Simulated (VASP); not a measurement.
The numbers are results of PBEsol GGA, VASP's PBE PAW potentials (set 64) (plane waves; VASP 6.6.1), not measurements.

A VASP calculation is set up with these files.

**POSCAR**
```
AlN(110) slab
1
    4.3775219156     0.0000000000     0.0000000000
    0.0000000000     3.0953757295    -0.0000000000
   -0.0000000000    -0.0000000000    24.2776395987
Al N
6 6
Direct
  0.0000000000   0.0000000000   0.6593740000
  0.5000000000   0.5000000000   0.5956240000
  0.0000000000   0.0000000000   0.5318750000
  0.5000000000   0.5000000000   0.4681250000
  0.0000000000   0.0000000000   0.4043760000
  0.5000000000   0.5000000000   0.3406260000
  0.2500000000   0.0000000000   0.5956240000
  0.7500000000   0.5000000000   0.6593740000
  0.2500000000   0.0000000000   0.4681250000
  0.7500000000   0.5000000000   0.5318750000
  0.2500000000   0.0000000000   0.3406260000
  0.7500000000   0.5000000000   0.4043760000
```

**INCAR**
```
SYSTEM = AlN(110) slab
PREC = Normal; ENCUT = 450; LREAL = .FALSE.
LASPH = .TRUE.
EDIFF = 1E-5; NELM = 100; NELMIN = 4
ALGO = Normal
ISMEAR = 0; SIGMA = 0.05
GGA = PS
IBRION = 2; NSW = 50; ISIF = 2
EDIFFG = -0.03
LWAVE = .TRUE.; LCHARG = .FALSE.
DIPOL = 0.5 0.5 0.5
LDIPOL = .TRUE.; IDIPOL = 3
```

### KPOINTS
```
Automatic
0
Gamma
  5 7 1
0 0 0
```

POTCAR, in this order: Al N (PBE.64 set). Program: vasp_std.

Q: Predict the energy per atom (σ→0).

A: 
```
Quantity                       Result
---------------------  --------------
energy per atom (σ→0)  -7.463 eV/atom
```

### OSZICAR
```
...
DAV:   4    -0.895617653780E+02   -0.11927E-06   -0.26822E-07   533   0.405E-03
  17 F= -.89561765E+02 E0= -.89561765E+02  d E =-.202470E-03
       N       E                     dE             d eps       ncg     rms          rms(c)
DAV:   1    -0.895618026693E+02   -0.37411E-04   -0.46284E-02   744   0.122E+00    0.419E-02
DAV:   2    -0.895618809218E+02   -0.78253E-04   -0.97962E-04   925   0.155E-01    0.256E-02
DAV:   3    -0.895618699665E+02    0.10955E-04   -0.24709E-05   667   0.331E-02    0.168E-02
DAV:   4    -0.895618656108E+02    0.43557E-05   -0.26653E-05   653   0.285E-02
  18 F= -.89561866E+02 E0= -.89561866E+02  d E =-.100233E-03
```

The cell is a thin slab with vacuum, built from AlN (zinc blende, a metastable form; wurtzite is the usual one): (110) face.
